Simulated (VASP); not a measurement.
Calculation: PW91 GGA, VASP's PBE PAW potentials (set 64) (plane waves; VASP 6.6.1).

Input for VASP

File KPOINTS:
```
k-points along high-symmetry lines
15
Line-mode
Reciprocal
  0.000000   0.000000   0.000000 ! GAMMA
  0.000000   0.500000   0.000000 ! X

  0.000000   0.500000   0.000000 ! X
  0.500000   0.500000   0.000000 ! M

  0.500000   0.500000   0.000000 ! M
  0.000000   0.000000   0.000000 ! GAMMA

  0.000000   0.000000   0.000000 ! GAMMA
  0.500000   0.500000   0.500000 ! R

  0.500000   0.500000   0.500000 ! R
  0.000000   0.500000   0.000000 ! X

  0.500000   0.500000   0.500000 ! R
  0.500000   0.500000   0.000000 ! M
```

### POSCAR
```
TlBr
1
    4.0343698356     0.0000000000     0.0000000000
    0.0000000000     4.0343698356     0.0000000000
    0.0000000000     0.0000000000     4.0343698356
Tl Br
1 1
Direct
  0.0000000000   0.0000000000   0.0000000000
  0.5000000000   0.5000000000   0.5000000000
```

INCAR:
```
# general
SYSTEM   =  TlBr
PREC     =  Accurate
ENCUT    =  520   # plane-wave cut-off (eV)
LREAL    =  .False.   # projection in real space or not
LASPH    =  .True.
ICHARG   =  11

# electronic loop
EDIFF    =  1E-7   # SCF stop (eV)
NELM     =  100   # most electronic steps
ALGO     =  Normal
LMAXMIX  =  4   # l cut-off of mixed one-centre charges

# smearing
ISMEAR   =  0
SIGMA    =  0.05

# functional
GGA      =  91   # PW91

# output
LWAVE    =  .False.
LCHARG   =  .False.
LORBIT   =  11   # lm-projected
```

POTCAR, in this order: Tl_d Br (PBE.64 set). Program: vasp_std. Read from the step before: CHGCAR.

What VASP printed:

File OUTCAR:
```
 ion  position               nearest neighbor table
   1  0.000  0.000  0.000-
   2  0.500  0.500  0.500-
  LATTYP: Found a simple cubic cell.
 ALAT       =     4.0343698356
 Subroutine PRICEL returns:
 Original cell was already a primitive cell.
 Subroutine GETGRP returns: Found 48 space group operations
The static configuration has the point symmetry O_h .
The dynamic configuration has the point symmetry O_h .
 Subroutine INISYM returns: Found 48 space group operations
   k-points           NKPTS =     90   k-points in BZ     NKDIM =     90   number of bands    NBANDS=     14
   number of dos      NEDOS =    301   number of ions     NIONS =      2
   total plane-waves  NPLWV =  27000
   dimension x,y,z NGX =    30 NGY =   30 NGZ =   30
   dimension x,y,z NGXF=    60 NGYF=   60 NGZF=   60
   ions per type =               1   1
   PREC   = accura    normal or accurate (medium, high low for compatibility)
   ISTART =      0    job   : 0-new  1-cont  2-samecut
   ICHARG =     11    charge: 1-file 2-atom 10-const
   ISPIN  =      1    spin polarized calculation?
   LNONCOLLINEAR =      F non collinear calculations
   LSORBIT =      F    spin-orbit coupling
   INIWAV =      1    electr: 0-lowe 1-rand  2-diag
   ENCUT  =  520.0 eV  38.22 Ry    6.18 a.u.   7.50  7.50  7.50*2*pi/ulx,y,z
   NELM   =    100;   NELMIN=  2; NELMDL= -5     # of ELM steps
   EDIFF  = 0.1E-06   stopping-criterion for ELM
   LREAL  =      F    real-space projection
   NLSPLINE    = F    spline interpolate recip. space projectors
   LMAXMIX     =    4 max onsite mixed and CHGCAR
   VOSKOWN=      0    Vosko Wilk Nusair interpolation
   EDIFFG = 0.1E-05   stopping-criterion for IOM
   NSW    =      0    number of steps for IOM
   NBLOCK =      1;   KBLOCK =      1    inner block; outer block
   IBRION =     -1    ionic relax: 0-MD 1-quasi-New 2-CG
   NFREE  =      0    steps in history (QN), initial steepest desc. (CG)
   ISIF   =      2    stress and relaxation
   ISYM   =      2    0-nonsym 1-usesym 2-fastsym
   TEIN   =    0.0    initial temperature
   TEBEG  =    0.0;   TEEND  =   0.0 temperature during run
   SMASS  =  -3.00    Nose mass-parameter (am)
   PSTRESS=    0.0 pullay stress
   NELECT =      20.0000    total number of electrons
   EFERMI =   0.00;   METHOD = LEGACY
   ISMEAR =     0;   SIGMA  =   0.05  broadening in eV -4-tet -1-fermi 0-gaus
   IALGO  =     38    algorithm
   LDIAG  =      T    sub-space diagonalisation (order eigenvalues)
   IMIX   =      4    mixing-type and parameters
     AMIX     =   0.40;   BMIX     =  1.00
     AMIX_MAG =   1.60;   BMIX_MAG =  1.00
     AMIN     =   0.10
   GGA     = 91    functional components
   VOSKOWN =     0    Vosko Wilk Nusair interpolation
   LHFCALC =     F    Hartree Fock is set to
   LHFONE  =     F    Hartree Fock one center treatment
   AEXX    =    0.0000 exact exchange contribution
   IVDW    =     0    specifies the selected vdW correction
   LEPSILON=     F    determine dielectric tensor
   LRPA    =     F    only Hartree local field effects (RPA)
  energy-cutoff  :      520.00
  volume of cell :       65.66
      direct lattice vectors                 reciprocal lattice vectors
     4.034369836  0.000000000  0.000000000     0.247870186  0.000000000  0.000000000
     0.000000000  4.034369836  0.000000000     0.000000000  0.247870186  0.000000000
     0.000000000  0.000000000  4.034369836     0.000000000  0.000000000  0.247870186
 k-point     1 :   0.0000 0.0000 0.0000  plane waves:    1791
 k-point     2 :   0.0000 0.0357 0.0000  plane waves:    1775
 k-point     3 :   0.0000 0.0714 0.0000  plane waves:    1771
 k-point     4 :   0.0000 0.1071 0.0000  plane waves:    1783
 k-point     5 :   0.0000 0.1429 0.0000  plane waves:    1787
 k-point     6 :   0.0000 0.1786 0.0000  plane waves:    1779
 k-point     7 :   0.0000 0.2143 0.0000  plane waves:    1791
 k-point     8 :   0.0000 0.2500 0.0000  plane waves:    1779
 k-point     9 :   0.0000 0.2857 0.0000  plane waves:    1779
 k-point    10 :   0.0000 0.3214 0.0000  plane waves:    1783
...
```

**OSZICAR**
```
       N       E                     dE             d eps       ncg     rms          rms(c)
DAV:   1     0.940096355813E+02    0.94010E+02   -0.98761E+03  2632   0.123E+03
DAV:   2    -0.174369741158E+01   -0.95753E+02   -0.92747E+02  3234   0.244E+02
DAV:   3    -0.540035848084E+01   -0.36567E+01   -0.36515E+01  2736   0.419E+01
DAV:   4    -0.542300541156E+01   -0.22647E-01   -0.22644E-01  3012   0.392E+00
DAV:   5    -0.542322227233E+01   -0.21686E-03   -0.21686E-03  2820   0.384E-01
DAV:   6    -0.542322679657E+01   -0.45242E-05   -0.45241E-05  3048   0.525E-02
DAV:   7    -0.542322691132E+01   -0.11475E-06   -0.11477E-06  2952   0.794E-03
DAV:   8    -0.542322691434E+01   -0.30216E-08   -0.29869E-08  2114   0.131E-03
   1 F= -.54232269E+01 E0= -.54232269E+01  d E =-.118381E-11
```

### OUTCAR
```
 val. band max:        1.9143314754   @ k =   0.0000   0.5000   0.0000

 cond. band min:       3.8565210517   @ k =   0.0000   0.5000   0.0000



 k-point     1 :       0.0000    0.0000    0.0000
  band No.  band energies     occupation
      1     -11.5722      2.00000
      2      -8.1044      2.00000
      3      -8.1044      2.00000
      4      -7.9465      2.00000
      5      -7.9465      2.00000
      6      -7.9465      2.00000
      7      -2.6413      2.00000
      8       0.7741      2.00000
      9       0.7741      2.00000
     10       0.7741      2.00000
     11       8.9774      0.00000
     12       8.9774      0.00000
     13       8.9780      0.00000
     14       9.0303      0.00000

 k-point     2 :       0.0000    0.0357    0.0000
  band No.  band energies     occupation
      1     -11.5697      2.00000
      2      -8.1043      2.00000
      3      -8.1029      2.00000
      4      -7.9471      2.00000
      5      -7.9471      2.00000
      6      -7.9464      2.00000
      7      -2.6508      2.00000
      8       0.7793      2.00000
      9       0.7793      2.00000
     10       0.7793      2.00000
     11       8.6657      0.00000
     12       8.9608      0.00000
     13       8.9608      0.00000
     14       9.0384      0.00000

 k-point     3 :       0.0000    0.0714    0.0000
  band No.  band energies     occupation
      1     -11.5624      2.00000
      2      -8.1040      2.00000
      3      -8.0985      2.00000
      4      -7.9491      2.00000
      5      -7.9491      2.00000
      6      -7.9462      2.00000
      7      -2.6787      2.00000
      8       0.7947      2.00000
      9       0.7947      2.00000
     10       0.7952      2.00000
     11       8.2757      0.00000
     12       8.9117      0.00000
     13       8.9117      0.00000
     14       9.0625      0.00000

 k-point     4 :       0.0000    0.1071    0.0000
  band No.  band energies     occupation
      1     -11.5506      2.00000
...
```

The density is held fixed in this step, so its total energy and stress have no physical meaning. Unless said otherwise, spin-orbit coupling is left out, though it shifts the bands of the heavy elements here.

The compound is TlBr in the CsCl type structure. It was relaxed first.
